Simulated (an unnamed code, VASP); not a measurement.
# Cross-check of PtSeS between VASP and the unnamed code, part 3 of 3

Wanted: the spread between two codes on one cell, functional and k mesh. The cell is taken from a series of runs on this material, whose earlier steps may have relaxed, scaled, displaced or heated it; both programs get it as it stands.

VASP 6.6.1 and the unnamed code.

So far: Starting point; the unnamed code: zone-centre phonons, PBEsol, pair 1; VASP: zone-centre phonons, PBEsol, pair 1; Side by side.

## 5. The unnamed code: zone-centre phonons, PBEsol, pair 2

Level of this step: the unnamed code beside VASP: Kohn-Sham DFT, plane waves, PBEsol (unnamed code).

Second derivatives magnify differences that forces hide, and they need a tight electronic threshold.

The cell is taken from a series of runs on this material, whose earlier steps may have relaxed, scaled, displaced or heated it; both programs get it as it stands.

input.yaml reads:

```yaml
crystal:
  lattice:
    - [3.6159816608, 0.0, 0.0]
    - [-1.8079908304, 3.256793257, 0.0]
    - [0.0, 0.0, 30.0]
  atoms:
    - { symbol: Pt, position: [-0.0004634927, -0.0009269853, 0.3336068112] }
    - { symbol: S, position: [0.32996742, 0.65993484, 0.3721154326] }
    - { symbol: Se, position: [0.6704960727, 0.3409921454, 0.2909444229] }
  periodic: [true, true, false]
kpoints:
  mp_grid: { grid: [9, 9, 1] }
hamiltonian:
  xc: pbesol
  pseudopotentials: { kind: paw, paw: { folder: soft_1 }, xc_functional: pbe }
scf:
  occupations: { method: fixed }
output:
  eigenvalues: true
phonons:
  method: dfpt
```

On the command line:

```console
dft run input.yaml --threads 4 --pin off --max-ram 16384MiB --backend cpu --events-out ev --progress --plain --runs-dir out
```

Numbers of over 12 decimals in the logs are rounded to 6 here.

Log:

```text
[...]
Crystal: 3 atoms, lattice volume = 353.295 Å³
Basis set: ecut = 420 eV, 6889 PW (Γ), exchange–correlation on 50×50×432 points (8 copies of the dense FFT grid, shifted against one another)
Bands: 24, of which v1, the nominal top of the filled ones, is band 20 counted from 1 (19 counted from 0)
Symmetry: 2 space group operations
k-points: 25 of 81 (time reversal used)
[...]
k-point 2: bands = [... 16 lower, -8.1969, -6.5187, -6.3521, -6.0858, -4.5837, -3.3326, -0.2373, 0.0365]
  k-point 24: bands = [... 16 lower, -8.1834, -7.7151, -7.3237, -6.1666, -4.3519, -3.6680, 0.0982, 0.9508]
[...]
ASR residual: 1.652e-4 → 0.000e0 eV/Å²; symmetrization residual: 9.887e-6 eV/Å²
  ASR residual per site (eV/Å²): 1.06e-4 1.65e-4 5.28e-5
  Γ frequencies (cm⁻¹): 0.00 0.00 0.00 202.04 207.60 221.51 273.03 288.56 312.02
[...]
[key lines of the parts left out:]
SCF converged after 13 iterations
Free energy (F): -18695.556201 eV
Fermi energy:    -5.909497 eV
```

Run time: 77 s. Hardware: 4 threads of Arm Neoverse V2, shared host; peak memory 1.2 GiB.

## 6. VASP: zone-centre phonons, PBEsol, pair 2

The same cell, functional and mesh now go to VASP, with its own data sets.

INCAR reads:

```
SYSTEM = PtSeS
PREC = Accurate
ENCUT = 500
EDIFF = 1E-08
NELM = 120
ISMEAR = 0
SIGMA = 0.01
LREAL = .FALSE.
ALGO = Normal
GGA = PS
NBANDS = 17
LASPH = .TRUE.
LORBIT = 11
LWAVE = .FALSE.
LCHARG = .FALSE.
ISIF = 2
IBRION = 8
GGA_COMPAT = .FALSE.
EFERMI = MIDGAP
NELMDL = -8
KPAR = 2
```

POSCAR reads:

```
PtSeS
1.0
    3.6159816608      0.0000000000      0.0000000000
   -1.8079908304      3.2567932570      0.0000000000
    0.0000000000      0.0000000000     30.0000000000
Pt S Se
1 1 1
Direct
    0.9995365073      0.9990730147      0.3336068112
    0.3299674200      0.6599348400      0.3721154326
    0.6704960726      0.3409921454      0.2909444229
```

KPOINTS reads:

```
Automatic mesh
0
Gamma
9 9 1
0 0 0
```

PAW data sets: Pt, S and Se (PBE family, release 64).

On the command line:

```console
mpirun -np 2 vasp_std
```

Log:

```text
[banner, memory and clock lines left out]
running    2 mpi-ranks, on    1 nodes
[...]
[... a notice as in an earlier step ...]

 LDA part: xc-table for (Slater+PW92), standard interpolation
 POSCAR, INCAR and KPOINTS ok, starting setup
[...]
entering main loop
       N       E                     dE             d eps       ncg     rms          rms(c)
DAV:   1     0.174094372639E+03    0.17409E+03   -0.68019E+03   850   0.883E+02
DAV:   2     0.378543563587E+01   -0.17031E+03   -0.16066E+03  1405   0.160E+02
DAV:   3    -0.170407885266E+02   -0.20826E+02   -0.20704E+02  1076   0.717E+01
DAV:   4    -0.174281028625E+02   -0.38731E+00   -0.38665E+00  1158   0.117E+01
[...]
DAV:  29    -0.162624886317E+02   -0.19600E-07    0.30394E-10   957   0.322E-05    0.912E-06
DAV:  30    -0.162624886596E+02   -0.27910E-07    0.17235E-10   826   0.371E-05    0.483E-06
DAV:  31    -0.162624886653E+02   -0.57812E-08    0.39082E-10   961   0.142E-05
   1 F= -.16262489E+02 E0= -.16262489E+02  d E =0.000000E+00
[...]
RMM:  11    -0.751818655918E-01   -0.16547E-07    0.95245E-09  1535   0.617E-05    0.592E-06
RMM:  12    -0.751818831260E-01   -0.17534E-07    0.18794E-08  1620   0.285E-05    0.358E-06
RMM:  13    -0.751818927910E-01   -0.96649E-08   -0.41184E-09  1559   0.273E-05    0.146E-06
 first order change of Fermi-energy   0.67918E+00
 force on displaced ion       3 direction 2 :   0.000  -8.902   0.152
 Linear response progress:
  Degree of freedom:   9/  9
       N       E                     dE             d eps       ncg     rms          rms(c)
RMM:   1    -0.116395628981E+00   -0.11640E+00    0.49299E-02  1964   0.144E+00
RMM:   2    -0.115386924370E+00    0.10087E-02   -0.21198E-03  1360   0.249E-01    0.172E-01
RMM:   3    -0.115173679955E+00    0.21324E-03   -0.17329E-04  1532   0.635E-02    0.109E-01
RMM:   4    -0.115075498572E+00    0.98181E-04   -0.12313E-04  1542   0.568E-02    0.238E-02
[...]
RMM:  18    -0.115116715352E+00   -0.11027E-07   -0.35420E-08  1631   0.364E-05    0.152E-06
RMM:  19    -0.115116726510E+00   -0.11158E-07   -0.35985E-08  1575   0.276E-05    0.113E-06
RMM:  20    -0.115116730405E+00   -0.38951E-08   -0.16079E-08  1586   0.256E-05    0.707E-07
 first order change of Fermi-energy  -0.12563E+00
 force on displaced ion       3 direction 3 :  -0.000   0.149 -10.653
 Linear response finished
```

Hardware: 2 MPI ranks of AMD EPYC 9R45 (Zen 5), shared host.

Parts of OUTCAR (step 6):

```text
  Total       -0.6187619     -2.3201013     -0.0261202      0.0000000      0.0004996      0.0000000
  in kB       -2.8060568    -10.5215537     -0.1184538      0.0000000      0.0022655      0.0000000
  external PRESSURE =      -4.4820214 kB  Pullay stress =       0.0000000 kB

 POSITION                                       TOTAL-FORCE (eV/Angst)
 -----------------------------------------------------------------------------------
      1.80799      3.25377     10.00820        -0.000000     -0.000931      0.022183
      0.00000      2.14927     11.16346         0.000000      0.000749     -0.013314
      1.80799      1.11054      8.72833         0.000000      0.000183     -0.008868
 -----------------------------------------------------------------------------------
    total drift:                                0.000000     -0.000078     -0.000076

[... 1 part as in an earlier step ...]

[... 1 further part left out ...]
```

## 7. Differences

What differs besides the data sets and the points named for the pairs above, as far as they apply: the data sets hold 40 valence electrons in the unnamed code (on its PAW soft_1 files) and 22 in VASP. Total energies have different zeros and are not compared.

Both answers:

```csv
quantity,unnamed code,VASP,difference
optical mode 1 (cm⁻¹),202.0,202.7,-0.33 %
optical mode 2 (cm⁻¹),207.6,208.3,-0.33 %
optical mode 3 (cm⁻¹),221.5,222.4,-0.42 %
optical mode 4 (cm⁻¹),273.0,273.1,-0.03 %
optical mode 5 (cm⁻¹),288.6,288.6,+0.00 %
optical mode 6 (cm⁻¹),312.0,312.3,-0.10 %
```

Modes are paired by rising frequency, not by their patterns, so a pair may set unlike modes beside each other; they are those without the splitting of longitudinal modes. Where the cell holds vacuum, a pressure given here is an average over it and none of the material.

## 8. The unnamed code: zone-centre phonons, PBEsol, pair 3

Second derivatives magnify differences that forces hide, and they need a tight electronic threshold.

The cell is taken from a series of runs on this material, whose earlier steps may have relaxed, scaled, displaced or heated it; both programs get it as it stands.

input.yaml, the sections that differ from step 5:

```yaml
crystal:
  lattice:
    - [3.7967807438, 0.0, 0.0]
    - [-1.8983903719, 3.1315319779, 0.0]
    - [0.0, 0.0, 30.0]
  atoms:
    - { symbol: Pt, position: [0.0005670011, 0.0011340022, 0.3335833119] }
    - { symbol: S, position: [0.3376355284, 0.6752710569, 0.3717992283] }
    - { symbol: Se, position: [0.6617974704, 0.3235949409, 0.2912841265] }
  periodic: [true, true, false]
# kpoints, hamiltonian, scf, output, phonons: as in step 5
```

On the command line:

```console
dft run input.yaml --threads 4 --pin off --max-ram 16384MiB --backend cpu --events-out ev --progress --plain --runs-dir out
```

Log:

```text
[...]
Crystal: 3 atoms, lattice volume = 356.692 Å³
Basis set: ecut = 420 eV, 6953 PW (Γ), exchange–correlation on 54×54×432 points (8 copies of the dense FFT grid, shifted against one another)
Bands: 24, of which v1, the nominal top of the filled ones, is band 20 counted from 1 (19 counted from 0)
Symmetry: 2 space group operations
k-points: 25 of 81 (time reversal used)
[...]
k-point 2: bands = [... 16 lower, -8.0414, -6.6217, -6.4683, -5.8860, -4.5453, -3.4323, -0.2810, -0.0772]
  k-point 24: bands = [... 16 lower, -8.4874, -7.5067, -7.2973, -6.2601, -4.2405, -3.9887, 0.4663, 0.9685]
[...]
ASR residual: 1.497e-4 → 0.000e0 eV/Å²; symmetrization residual: 9.106e-6 eV/Å²
  ASR residual per site (eV/Å²): 1.50e-4 3.46e-5 3.93e-5
  Γ frequencies (cm⁻¹): 0.00 0.00 0.00 199.24 207.17 220.78 266.35 286.61 310.27
[...]
[key lines of the parts left out:]
SCF converged after 14 iterations
Free energy (F): -18695.531670 eV
Fermi energy:    -5.885998 eV
```

The job ended after 73 s (4 threads of Arm Neoverse V2, shared host; peak memory 1.3 GiB).

## 9. VASP: zone-centre phonons, PBEsol, pair 3

The same cell, functional and mesh now go to VASP, with its own data sets.

INCAR is that of step 6.

POSCAR reads:

```
PtSeS
1.0
    3.7967807438      0.0000000000      0.0000000000
   -1.8983903719      3.1315319779      0.0000000000
    0.0000000000      0.0000000000     30.0000000000
Pt S Se
1 1 1
Direct
    0.0005670011      0.0011340022      0.3335833119
    0.3376355284      0.6752710569      0.3717992283
    0.6617974704      0.3235949409      0.2912841265
```

KPOINTS is that of step 6.

On the command line:

```console
mpirun -np 2 vasp_std
```

Log:

```text
[... set-up lines as in an earlier step ...]
 entering main loop
       N       E                     dE             d eps       ncg     rms          rms(c)
DAV:   1     0.175852219225E+03    0.17585E+03   -0.66718E+03   850   0.875E+02
DAV:   2     0.391368794313E+01   -0.17194E+03   -0.16307E+03  1426   0.159E+02
DAV:   3    -0.170401043326E+02   -0.20954E+02   -0.20670E+02  1077   0.710E+01
DAV:   4    -0.174038785733E+02   -0.36377E+00   -0.36317E+00  1212   0.114E+01
[...]
DAV:  29    -0.162377369914E+02   -0.22670E-07    0.31452E-10   957   0.396E-05    0.838E-06
DAV:  30    -0.162377370196E+02   -0.28141E-07    0.18194E-10   814   0.356E-05    0.521E-06
DAV:  31    -0.162377370254E+02   -0.57928E-08    0.41081E-10   943   0.139E-05
   1 F= -.16237737E+02 E0= -.16237737E+02  d E =0.000000E+00
 Linear response reoptimize wavefunctions to high precision
DAV:   1    -0.162377370304E+02   -0.50293E-08    0.41090E-10   870   0.132E-05
DAV:   2    -0.162377370304E+02   -0.10914E-10    0.41500E-10   962   0.235E-06
 Linear response DOF=           9
 Linear response progress:
[...]
RMM:   9    -0.744259603515E-01    0.26364E-07   -0.29981E-09  1558   0.164E-04    0.438E-05
RMM:  10    -0.744259072517E-01    0.53100E-07   -0.21468E-09  1554   0.686E-05    0.236E-05
RMM:  11    -0.744259069834E-01    0.26833E-09   -0.25483E-08  1533   0.596E-05    0.596E-06
 first order change of Fermi-energy  -0.37126E+00
 force on displaced ion       3 direction 2 :  -0.000  -9.368  -0.232
 Linear response progress:
  Degree of freedom:   9/  9
       N       E                     dE             d eps       ncg     rms          rms(c)
RMM:   1    -0.115923167387E+00   -0.11592E+00    0.48923E-02  1977   0.143E+00
RMM:   2    -0.114919043740E+00    0.10041E-02   -0.21379E-03  1363   0.249E-01    0.170E-01
RMM:   3    -0.114704935772E+00    0.21411E-03   -0.17302E-04  1518   0.631E-02    0.108E-01
RMM:   4    -0.114600075645E+00    0.10486E-03   -0.11946E-04  1543   0.566E-02    0.220E-02
[...]
RMM:  18    -0.114645631249E+00   -0.14151E-07   -0.15231E-08  1622   0.336E-05    0.140E-06
RMM:  19    -0.114645643277E+00   -0.12028E-07   -0.28220E-08  1569   0.252E-05    0.997E-07
RMM:  20    -0.114645644704E+00   -0.14269E-08   -0.50944E-09  1573   0.228E-05    0.651E-07
 first order change of Fermi-energy   0.33853E+00
 force on displaced ion       3 direction 3 :   0.000  -0.239 -10.545
 Linear response finished
```

Parts of OUTCAR (step 9):

```text
  Total       -2.8927258     -0.7465460     -0.0250145      0.0000000      0.0002713      0.0000000
  in kB      -12.9934422     -3.3533088     -0.1123592      0.0000000      0.0012185      0.0000000
  external PRESSURE =      -5.4863701 kB  Pullay stress =       0.0000000 kB

 POSITION                                       TOTAL-FORCE (eV/Angst)
 -----------------------------------------------------------------------------------
      0.00000      0.00355     10.00750        -0.000000      0.001063      0.021313
     -0.00000      2.11463     11.15398         0.000000     -0.000492     -0.012364
      1.89839      1.01335      8.73852         0.000000     -0.000571     -0.008950
 -----------------------------------------------------------------------------------
    total drift:                               -0.000000      0.000194     -0.000217

[... 1 part as in an earlier step ...]

[... 1 further part left out ...]
```

## 10. Side by side

What differs besides the data sets and the points named for the pairs above, as far as they apply: the data sets hold 40 valence electrons in the unnamed code (on its PAW soft_1 files) and 22 in VASP. Total energies have different zeros and are not compared.

The two programs side by side:

```csv
quantity,unnamed code,VASP,difference
optical mode 1 (cm⁻¹),199.2,199.9,-0.32 %
optical mode 2 (cm⁻¹),207.2,207.7,-0.27 %
optical mode 3 (cm⁻¹),220.8,221.6,-0.38 %
optical mode 4 (cm⁻¹),266.4,266.4,-0.01 %
optical mode 5 (cm⁻¹),286.6,286.5,+0.03 %
optical mode 6 (cm⁻¹),310.3,310.7,-0.13 %
```

Modes are paired by rising frequency, not by their patterns, so a pair may set unlike modes beside each other; they are those without the splitting of longitudinal modes. Where the cell holds vacuum, a pressure given here is an average over it and none of the material.

## 11. What came out

| Item | Value |
| --- | --- |
| r.m.s. difference of the optical zone-centre modes, each program's sorted by frequency (zone-centre phonons, PBEsol, pair 1) | 0.54 cm⁻¹ |
| r.m.s. difference of the optical zone-centre modes, each program's sorted by frequency (zone-centre phonons, PBEsol, pair 2) | 0.56 cm⁻¹ |
| r.m.s. difference of the optical zone-centre modes, each program's sorted by frequency (zone-centre phonons, PBEsol, pair 3) | 0.52 cm⁻¹ |

The r.m.s. difference of the optical zone-centre modes, each program's sorted by frequency is 0.54 cm⁻¹ (zone-centre phonons, PBEsol, pair 1). The data sets hold unlike numbers of valence electrons (40 in the unnamed code and 22 in VASP), so part of the differences may come from the potentials. Such differences can come from data sets, numerical settings and the points named under the comparisons, not from the functional's error against experiment.

[Lines on the potential files, build, host, timing and source positions are cut from VASP's logs without a mark.]

[Logs are printed without paths, hosts, clocks, repeated set-up lines and the standing remarks that a program may print on its own settings, such as how far it seeks lower states.]

[Hosts, paths, dates, database ids (printed as entryN), source tags and the programs' standing remarks are cut or masked in the printed files.]

[VASP runs that did not converge can be left out without a line of their own.]
